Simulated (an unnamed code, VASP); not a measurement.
# PtSe2 in two plane-wave programs

Aim: how closely do two programs agree when they are given the same cell, functional and k mesh? The cell is taken from a series of runs on this material, whose earlier steps may have relaxed, scaled, displaced or heated it; both programs get it as it stands.

Program: the unnamed code. Level of theory: plane waves, with VASP 6.6.1 beside it; PBE. Results are calculated unless marked as measured.

**1. The starting structure**

The cell holds 3 atoms: 1 Pt and 2 Se. Its edges and angles: a = 3.748 Å, b = 3.692 Å, c = 29.927 Å, α = 90.0°, β = 90.0°, γ = 120.5°. Vacuum lies along c.

As a file:

```xyz
3
Lattice="3.7482 0.0000 0.0000 -1.8741 3.1811 0.0000 0.0000 0.0000 29.9272" Properties=species:S:1:pos:R:3
Pt    0.0000    0.0000   10.0000
Se    0.0000    2.1350   11.3291
Se    1.8741    1.0461    8.6709
```

**2. VASP: zone-centre phonons, PBE, pair 1**

Second derivatives magnify differences that forces hide, and they need a tight electronic threshold.

Lines of VASP's logs that name or quote its potential files are left out.

File INCAR:

```
SYSTEM = PtSe2
PREC = Accurate
ENCUT = 500
EDIFF = 1E-08
NELM = 120
ISMEAR = 0
SIGMA = 0.01
LREAL = .FALSE.
ALGO = Normal
GGA = PE
NBANDS = 17
LASPH = .TRUE.
LORBIT = 11
LWAVE = .FALSE.
LCHARG = .FALSE.
ISIF = 2
IBRION = 8
GGA_COMPAT = .FALSE.
EFERMI = MIDGAP
NELMDL = -8
KPAR = 2
```

File POSCAR:

```
PtSe2
1.0
    3.7481554773      0.0000000000      0.0000000000
   -1.8740777386      3.1810779034      0.0000000000
    0.0000000000      0.0000000000     29.9272000000
Pt Se
1 2
Direct
    0.0000000000      0.0000000000      0.3341441899
    0.3355797762      0.6711595525      0.3785547628
    0.6644202238      0.3288404475      0.2897336170
```

File KPOINTS:

```
Automatic mesh
0
Gamma
9 9 1
0 0 0
```

The projector-augmented-wave data sets are Pt and Se (PBE family, release 64).

The run is started by

```bash
$ mpirun -np 2 vasp_std
```

Numbers of over 12 decimals in the logs are rounded to 6 here.

Log:

```text
[banner, memory and clock lines left out]
running    2 mpi-ranks, on    1 nodes
 distrk:  each k-point on    1 cores,    2 groups
 distr:  one band on    1 cores,    1 groups

 POSCAR found type information on POSCAR PtSe
 POSCAR found :  2 types and       3 ions
 LDA part: xc-table for (Slater+PW92), standard interpolation
 POSCAR, INCAR and KPOINTS ok, starting setup
 FFT: planning ... GRIDC
 FFT: planning ... GRID_SOFT
 FFT: planning ... GRID
 WAVECAR not read
 entering main loop
       N       E                     dE             d eps       ncg     rms          rms(c)
DAV:   1     0.172721905543E+03    0.17272E+03   -0.65847E+03   850   0.872E+02
DAV:   2     0.469822049045E+01   -0.16802E+03   -0.15945E+03  1381   0.155E+02
DAV:   3    -0.147956366748E+02   -0.19494E+02   -0.19211E+02  1079   0.686E+01
DAV:   4    -0.151303033093E+02   -0.33467E+00   -0.33348E+00  1119   0.104E+01
DAV:   5    -0.151362594219E+02   -0.59561E-02   -0.59545E-02  1179   0.128E+00
DAV:   6    -0.151364545605E+02   -0.19514E-03   -0.19503E-03  1157   0.213E-01
DAV:   7    -0.151364626166E+02   -0.80561E-05   -0.80560E-05  1303   0.369E-02
DAV:   8    -0.151364627350E+02   -0.11841E-06   -0.11829E-06  1177   0.356E-03    0.122E+01
DAV:   9    -0.144960428704E+02    0.64042E+00   -0.48166E+00   945   0.200E+01    0.681E+00
DAV:  10    -0.143426265842E+02    0.15342E+00   -0.14303E+00   942   0.116E+01    0.313E+00
DAV:  11    -0.142882002211E+02    0.54426E-01   -0.11477E-01  1066   0.340E+00    0.698E-01
DAV:  12    -0.142849085395E+02    0.32917E-02   -0.28358E-02  1214   0.137E+00    0.213E-01
DAV:  13    -0.142850281517E+02   -0.11961E-03   -0.13666E-03  1108   0.254E-01    0.204E-01
DAV:  14    -0.142852563866E+02   -0.22823E-03   -0.27315E-04  1084   0.146E-01    0.196E-01
[...]
DAV:  25    -0.142852574119E+02   -0.21864E-05   -0.53826E-07  1036   0.325E-03    0.183E-03
DAV:  26    -0.142852584431E+02   -0.10313E-05   -0.14812E-08   930   0.589E-04    0.137E-03
DAV:  27    -0.142852591825E+02   -0.73934E-06   -0.51283E-08  1089   0.960E-04    0.257E-04
DAV:  28    -0.142852594294E+02   -0.24696E-06   -0.17250E-09   950   0.195E-04    0.192E-04
DAV:  29    -0.142852596128E+02   -0.18339E-06   -0.11359E-09   888   0.149E-04    0.336E-05
DAV:  30    -0.142852597493E+02   -0.13644E-06   -0.12467E-09   828   0.142E-04    0.169E-04
DAV:  31    -0.142852597918E+02   -0.42589E-07    0.67128E-11   906   0.121E-04    0.238E-05
DAV:  32    -0.142852597972E+02   -0.53637E-08    0.70492E-10   848   0.432E-05
   1 F= -.14285260E+02 E0= -.14285260E+02  d E =0.000000E+00
 Linear response reoptimize wavefunctions to high precision
DAV:   1    -0.142852598060E+02   -0.87871E-08    0.70421E-10   734   0.336E-05
DAV:   2    -0.142852598060E+02    0.00000E+00    0.77364E-10   934   0.804E-06
 Linear response DOF=           6
 Linear response progress:
  Degree of freedom:   1/  6
       N       E                     dE             d eps       ncg     rms          rms(c)
RMM:   1    -0.253236283562E+00   -0.25324E+00   -0.25120E-01  1547   0.332E+00
RMM:   2    -0.246490638964E+00    0.67456E-02   -0.76942E-03  1314   0.520E-01    0.213E-01
RMM:   3    -0.246336376704E+00    0.15426E-03   -0.48021E-04  1287   0.131E-01    0.128E-01
RMM:   4    -0.246937646016E+00   -0.60127E-03   -0.77721E-04  1347   0.155E-01    0.233E-02
RMM:   5    -0.246912191851E+00    0.25454E-04   -0.48451E-05  1341   0.430E-02    0.991E-03
RMM:   6    -0.246921831500E+00   -0.96396E-05   -0.84368E-06  1407   0.162E-02    0.185E-03
RMM:   7    -0.246907781225E+00    0.14050E-04   -0.13690E-06  1450   0.658E-03    0.123E-03
RMM:   8    -0.246898517119E+00    0.92641E-05   -0.18597E-07  1410   0.230E-03    0.174E-04
RMM:   9    -0.246896584520E+00    0.19326E-05    0.63592E-09  1526   0.668E-04    0.206E-04
RMM:  10    -0.246897396992E+00   -0.81247E-06    0.44223E-08  1485   0.441E-04    0.306E-05
RMM:  11    -0.246897723966E+00   -0.32697E-06    0.12654E-07  1545   0.957E-05    0.132E-05
RMM:  12    -0.246897864343E+00   -0.14038E-06    0.12712E-07  1525   0.374E-05    0.289E-06
RMM:  13    -0.246897877558E+00   -0.13215E-07    0.17936E-07  1570   0.205E-05    0.299E-06
RMM:  14    -0.246897854958E+00    0.22600E-07    0.74496E-08  1512   0.205E-05    0.294E-07
RMM:  15    -0.246897853560E+00    0.13985E-08    0.21973E-08  1421   0.182E-05    0.262E-07
 first order change of Fermi-energy   0.10232E-02
 force on displaced ion       1 direction 1 : -15.155   0.000   0.000
 Linear response progress:
  Degree of freedom:   2/  6
       N       E                     dE             d eps       ncg     rms          rms(c)
RMM:   1    -0.252357133514E+00   -0.25236E+00   -0.24457E-01  1586   0.333E+00
RMM:   2    -0.246357284702E+00    0.59998E-02   -0.74796E-03  1310   0.516E-01    0.214E-01
RMM:   3    -0.246206022987E+00    0.15126E-03   -0.49789E-04  1294   0.133E-01    0.128E-01
RMM:   4    -0.246828606359E+00   -0.62258E-03   -0.80310E-04  1379   0.157E-01    0.242E-02
RMM:   5    -0.246808321595E+00    0.20285E-04   -0.46611E-05  1463   0.417E-02    0.117E-02
RMM:   6    -0.246809637023E+00   -0.13154E-05   -0.14833E-05  1501   0.200E-02    0.413E-03
RMM:   7    -0.246811352339E+00   -0.17153E-05   -0.12834E-06  1507   0.625E-03    0.109E-03
RMM:   8    -0.246798199384E+00    0.13153E-04   -0.99745E-08  1472   0.179E-03    0.659E-04
[...]
RMM:   4    -0.285306455565E+00   -0.34954E-03   -0.51376E-04  1506   0.120E-01    0.576E-02
RMM:   5    -0.285502735983E+00   -0.19628E-03   -0.16538E-04  1512   0.608E-02    0.176E-02
RMM:   6    -0.285498902914E+00    0.38331E-05   -0.61984E-05  1484   0.401E-02    0.468E-03
RMM:   7    -0.285491743832E+00    0.71591E-05   -0.47659E-06  1454   0.124E-02    0.207E-03
RMM:   8    -0.285465483172E+00    0.26261E-04   -0.21518E-07  1502   0.252E-03    0.524E-04
RMM:   9    -0.285467093085E+00   -0.16099E-05   -0.42333E-08  1517   0.817E-04    0.190E-04
RMM:  10    -0.285467993984E+00   -0.90090E-06    0.12763E-11  1546   0.458E-04    0.828E-05
RMM:  11    -0.285467640534E+00    0.35345E-06    0.11968E-07  1558   0.284E-04    0.686E-05
RMM:  12    -0.285468261629E+00   -0.62110E-06    0.31942E-07  1555   0.276E-04    0.336E-05
RMM:  13    -0.285468390758E+00   -0.12913E-06   -0.78283E-08  1609   0.141E-04    0.300E-05
RMM:  14    -0.285468028561E+00    0.36220E-06    0.15339E-07  1592   0.114E-04    0.116E-05
RMM:  15    -0.285467979192E+00    0.49369E-07    0.17455E-07  1617   0.628E-05    0.648E-06
RMM:  16    -0.285468000287E+00   -0.21094E-07   -0.53860E-08  1628   0.562E-05    0.528E-06
RMM:  17    -0.285468027341E+00   -0.27054E-07    0.46089E-08  1648   0.444E-05    0.330E-06
RMM:  18    -0.285468030357E+00   -0.30165E-08    0.31843E-08  1593   0.337E-05    0.803E-07
 first order change of Fermi-energy  -0.21373E-03
 force on displaced ion       1 direction 3 :  -0.000  -0.147 -16.091
 Linear response progress:
  Degree of freedom:   4/  6
       N       E                     dE             d eps       ncg     rms          rms(c)
RMM:   1    -0.758893966950E-01   -0.75889E-01    0.61219E-02  3343   0.151E+00
RMM:   2    -0.752141052901E-01    0.67529E-03   -0.23914E-03  2211   0.245E-01    0.106E-01
RMM:   3    -0.752223508667E-01   -0.82456E-05   -0.94962E-05  2273   0.513E-02    0.611E-02
RMM:   4    -0.752797825547E-01   -0.57432E-04   -0.18427E-05  2393   0.366E-02    0.570E-03
RMM:   5    -0.752697532814E-01    0.10029E-04    0.15982E-06  2485   0.593E-03    0.204E-03
RMM:   6    -0.752635190613E-01    0.62342E-05    0.36951E-07  2493   0.230E-03    0.420E-04
RMM:   7    -0.752647099223E-01   -0.11909E-05    0.11126E-07  2520   0.700E-04    0.165E-04
RMM:   8    -0.752650460395E-01   -0.33612E-06    0.12222E-07  2534   0.284E-04    0.654E-05
RMM:   9    -0.752649737501E-01    0.72289E-07    0.93635E-08  2542   0.982E-05    0.354E-05
RMM:  10    -0.752649359919E-01    0.37758E-07    0.16587E-07  2482   0.850E-05    0.698E-06
RMM:  11    -0.752649510447E-01   -0.15053E-07    0.65996E-09  2616   0.303E-05    0.396E-06
RMM:  12    -0.752649650263E-01   -0.13982E-07    0.51340E-08  2528   0.240E-05    0.198E-06
RMM:  13    -0.752649735034E-01   -0.84771E-08    0.83333E-08  2483   0.231E-05    0.462E-07
 first order change of Fermi-energy  -0.68176E-03
 force on displaced ion       2 direction 1 :  -7.995   0.001   0.000
 Linear response progress:
  Degree of freedom:   5/  6
       N       E                     dE             d eps       ncg     rms          rms(c)
RMM:   1    -0.755191303550E-01   -0.75519E-01    0.59569E-02  2044   0.150E+00
RMM:   2    -0.748305556772E-01    0.68857E-03   -0.23873E-03  1338   0.241E-01    0.105E-01
RMM:   3    -0.748320184138E-01   -0.14627E-05   -0.88035E-05  1391   0.506E-02    0.606E-02
RMM:   4    -0.748888677866E-01   -0.56849E-04   -0.37212E-05  1468   0.359E-02    0.612E-03
RMM:   5    -0.748821929679E-01    0.66748E-05   -0.26222E-06  1545   0.657E-03    0.338E-03
RMM:   6    -0.748750114136E-01    0.71816E-05   -0.26741E-07  1531   0.330E-03    0.993E-04
RMM:   7    -0.748728345660E-01    0.21768E-05    0.83421E-11  1540   0.112E-03    0.308E-04
RMM:   8    -0.748738359871E-01   -0.10014E-05   -0.14679E-07  1541   0.607E-04    0.723E-05
RMM:   9    -0.748736340119E-01    0.20198E-06   -0.11092E-07  1553   0.147E-04    0.380E-05
RMM:  10    -0.748735773447E-01    0.56667E-07   -0.13082E-07  1545   0.911E-05    0.129E-05
RMM:  11    -0.748735805055E-01   -0.31608E-08   -0.25448E-07  1569   0.478E-05    0.518E-06
RMM:  12    -0.748735868959E-01   -0.63904E-08   -0.29949E-07  1587   0.332E-05    0.311E-06
RMM:  13    -0.748735934431E-01   -0.65473E-08   -0.70055E-08  1516   0.331E-05    0.116E-06
 first order change of Fermi-energy   0.63103E+00
 force on displaced ion       2 direction 2 :  -0.000  -8.236  -0.069
 Linear response progress:
  Degree of freedom:   6/  6
       N       E                     dE             d eps       ncg     rms          rms(c)
RMM:   1    -0.115831375505E+00   -0.11583E+00    0.54889E-02  1959   0.146E+00
RMM:   2    -0.114706546097E+00    0.11248E-02   -0.21556E-03  1362   0.248E-01    0.162E-01
RMM:   3    -0.114517938090E+00    0.18861E-03   -0.17142E-04  1531   0.624E-02    0.998E-02
RMM:   4    -0.114453056838E+00    0.64881E-04   -0.17202E-04  1535   0.630E-02    0.334E-02
RMM:   5    -0.114435562832E+00    0.17494E-04   -0.35661E-05  1522   0.281E-02    0.819E-03
RMM:   6    -0.114459964440E+00   -0.24402E-04   -0.16116E-06  1495   0.848E-03    0.335E-03
RMM:   7    -0.114465274389E+00   -0.53099E-05   -0.37853E-07  1533   0.331E-03    0.117E-03
RMM:   8    -0.114467636846E+00   -0.23625E-05   -0.19250E-07  1525   0.129E-03    0.537E-04
RMM:   9    -0.114469053673E+00   -0.14168E-05   -0.16391E-07  1538   0.988E-04    0.266E-04
RMM:  10    -0.114472306958E+00   -0.32533E-05   -0.12142E-07  1513   0.485E-04    0.180E-04
RMM:  11    -0.114476253572E+00   -0.39466E-05   -0.19961E-08  1558   0.610E-04    0.805E-05
RMM:  12    -0.114477227303E+00   -0.97373E-06   -0.11690E-07  1634   0.334E-04    0.489E-05
RMM:  13    -0.114477494409E+00   -0.26711E-06   -0.45710E-08  1615   0.176E-04    0.284E-05
RMM:  14    -0.114477590835E+00   -0.96426E-07   -0.12233E-07  1667   0.174E-04    0.139E-05
RMM:  15    -0.114477648719E+00   -0.57884E-07   -0.19084E-07  1641   0.804E-05    0.776E-06
RMM:  16    -0.114477659789E+00   -0.11070E-07   -0.12122E-07  1657   0.782E-05    0.370E-06
RMM:  17    -0.114477679225E+00   -0.19436E-07   -0.19597E-07  1617   0.531E-05    0.311E-06
RMM:  18    -0.114477683389E+00   -0.41639E-08   -0.11211E-07  1603   0.449E-05    0.136E-06
RMM:  19    -0.114477691325E+00   -0.79368E-08   -0.10598E-07  1554   0.403E-05    0.973E-07
RMM:  20    -0.114477692924E+00   -0.15989E-08   -0.85374E-08  1544   0.382E-05    0.804E-07
 first order change of Fermi-energy   0.17351E+00
 force on displaced ion       2 direction 3 :  -0.000  -0.071  -9.794
 Linear response finished
```

OUTCAR, selected parts (step 2):

```text
ion  position               nearest neighbor table
   1  0.000  0.000  0.334-   2 2.51   3 2.51   3 2.52   2 2.52   3 2.52   2 2.52
   2  0.336  0.671  0.379-   1 2.51   1 2.52   1 2.52
   3  0.664  0.329  0.290-   1 2.51   1 2.52   1 2.52

  LATTYP: Found a base centered orthorhombic cell.
 ALAT       =     3.7481554773
 B/A-ratio  =     1.6974097914
 C/A-ratio  =     7.9845140313

 Subroutine GETGRP returns: Found  4 space group operations
 (whereof  2 operations were pure point group operations)

The static configuration has the point symmetry C_1h.
 The point group associated with its full space group is C_2h.

 Found     25 irreducible k-points:

   k-points           NKPTS =     25   k-points in BZ     NKDIM =     25   number of bands    NBANDS=     17

   dimension x,y,z NGX =    28 NGY =   28 NGZ =  224
   dimension x,y,z NGXF=    56 NGYF=   56 NGZF=  448

   ENCUT  =  500.0 eV  36.75 Ry    6.06 a.u.   6.83  6.73 54.56*2*pi/ulx,y,z

   NELECT =      22.0000    total number of electrons

 k-points in reciprocal lattice and weights: Automatic mesh
   0.00000000  0.00000000  0.00000000       0.012
   0.11111111  0.00000000  0.00000000       0.049
   0.22222222  0.00000000  0.00000000       0.049
   0.33333333  0.00000000  0.00000000       0.049
   0.44444444  0.00000000  0.00000000       0.049
   0.00000000  0.11111111  0.00000000       0.025
   0.11111111  0.11111111  0.00000000       0.049
   0.22222222  0.11111111  0.00000000       0.049
   0.33333333  0.11111111  0.00000000       0.049
[...]
0.00000000  0.44444444  0.00000000       0.025
   0.11111111  0.44444444  0.00000000       0.025

 average (electrostatic) potential at core
       1 -77.8972       2 -61.8552       3 -61.8552

  Total        0.2839380      1.0670130     -0.0157103      0.0000000      0.0002140      0.0000000
  in kB        1.2749001      4.7909574     -0.0705401      0.0000000      0.0009609      0.0000000
  external PRESSURE =       1.9984391 kB  Pullay stress =       0.0000000 kB

  energy-cutoff  :      500.00
  volume of cell :      356.83
      direct lattice vectors                 reciprocal lattice vectors
     3.748155477  0.000000000  0.000000000     0.266797897  0.157179426  0.000000000
    -1.874077739  3.181077903  0.000000000     0.000000000  0.314358853  0.000000000
     0.000000000  0.000000000 29.927200000     0.000000000  0.000000000  0.033414419

 POSITION                                       TOTAL-FORCE (eV/Angst)
 -----------------------------------------------------------------------------------
      0.00000      0.00000     10.00000         0.000000     -0.000000      0.000000
     -0.00000      2.13501     11.32908         0.000000      0.000100     -0.000689
      1.87408      1.04607      8.67092        -0.000000     -0.000100      0.000689
 -----------------------------------------------------------------------------------
    total drift:                                0.000000      0.000002     -0.000018

 Eigenvectors and eigenvalues of the dynamical matrix
 ----------------------------------------------------

   1 f  =    6.722843 THz    42.240866 2PiTHz  224.249891 cm-1    27.803430 meV
             X         Y         Z           dx          dy          dz
      0.000000  0.000000 10.000000     0.000000    0.211059    0.634673
     -0.000000  2.135011 11.329084    -0.000000   -0.165934   -0.498787
      1.874078  1.046067  8.670916    -0.000000   -0.165934   -0.498787

   2 f  =    6.619427 THz    41.591088 2PiTHz  220.800327 cm-1    27.375739 meV
             X         Y         Z           dx          dy          dz
      0.000000  0.000000 10.000000    -0.000000   -0.634686    0.211134
     -0.000000  2.135011 11.329084     0.000000    0.498778   -0.165887
      1.874078  1.046067  8.670916     0.000000    0.498778   -0.165887

   3 f  =    6.515711 THz    40.939417 2PiTHz  217.340712 cm-1    26.946802 meV
             X         Y         Z           dx          dy          dz
      0.000000  0.000000 10.000000    -0.668746    0.000000   -0.000000
     -0.000000  2.135011 11.329084     0.525727   -0.000000    0.000000
      1.874078  1.046067  8.670916     0.525727   -0.000000    0.000000

   4 f  =    5.977612 THz    37.558444 2PiTHz  199.391672 cm-1    24.721405 meV
             X         Y         Z           dx          dy          dz
      0.000000  0.000000 10.000000    -0.000000   -0.000000   -0.000000
     -0.000000  2.135011 11.329084    -0.000000   -0.015681   -0.706933
      1.874078  1.046067  8.670916     0.000000    0.015681    0.706933

   5 f  =    5.166257 THz    32.460548 2PiTHz  172.327774 cm-1    21.365911 meV
             X         Y         Z           dx          dy          dz
      0.000000  0.000000 10.000000     0.000000   -0.000000    0.000000
     -0.000000  2.135011 11.329084     0.000000    0.706933   -0.015681
      1.874078  1.046067  8.670916    -0.000000   -0.706933    0.015681

   6 f  =    5.101416 THz    32.053142 2PiTHz  170.164920 cm-1    21.097752 meV
             X         Y         Z           dx          dy          dz
      0.000000  0.000000 10.000000     0.000000    0.000000    0.000000
     -0.000000  2.135011 11.329084    -0.707107    0.000000   -0.000000
      1.874078  1.046067  8.670916     0.707107   -0.000000    0.000000

   7 f/i=    0.000214 THz     0.001345 2PiTHz    0.007138 cm-1     0.000885 meV
             X         Y         Z           dx          dy          dz
      0.000000  0.000000 10.000000     0.000000    0.351859    0.654869
     -0.000000  2.135011 11.329084     0.000000    0.223826    0.416621
      1.874078  1.046067  8.670916     0.000000    0.223826    0.416621

   8 f/i=    0.000464 THz     0.002916 2PiTHz    0.015480 cm-1     0.001919 meV
             X         Y         Z           dx          dy          dz
      0.000000  0.000000 10.000000    -0.000000    0.654846   -0.351795
     -0.000000  2.135011 11.329084    -0.000000    0.416639   -0.223876
      1.874078  1.046067  8.670916    -0.000000    0.416639   -0.223876

   9 f/i=    0.000944 THz     0.005933 2PiTHz    0.031497 cm-1     0.003905 meV
             X         Y         Z           dx          dy          dz
      0.000000  0.000000 10.000000     0.743491    0.000000   -0.000000
     -0.000000  2.135011 11.329084     0.472875    0.000000   -0.000000
      1.874078  1.046067  8.670916     0.472875    0.000000   -0.000000

 ELASTIC MODULI CONTR FROM IONIC RELAXATION (kBar)
 Direction    XX          YY          ZZ          XY          YZ          ZX
 --------------------------------------------------------------------------------
 XX        -145.5601    -74.7102   -142.4397     -0.0000     68.2469      0.0000
 YY         -74.7102   -159.4182   -145.3628     -0.0000    -79.2031     -0.0000
 ZZ        -142.4397   -145.3628   -182.5064     -0.0000     -1.3878     -0.0000
 XY          -0.0000     -0.0000     -0.0000    -38.1785     -0.0000     68.9351
 YZ          68.2469    -79.2031     -1.3878     -0.0000   -139.7754     -0.0000
 ZX           0.0000     -0.0000     -0.0000     68.9351     -0.0000   -124.4691
 --------------------------------------------------------------------------------
```

(Part 1 of 2 ends here.)

[Lines on the potential files, build, host, timing and source positions are cut from VASP's logs without a mark.]

[Logs are printed without paths, hosts, clocks, repeated set-up lines and the standing remarks that a program may print on its own settings, such as how far it seeks lower states.]

[Hosts, paths, dates, database ids (printed as entryN), source tags and the programs' standing remarks are cut or masked in the printed files.]

[VASP runs that did not converge can be left out without a line of their own.]
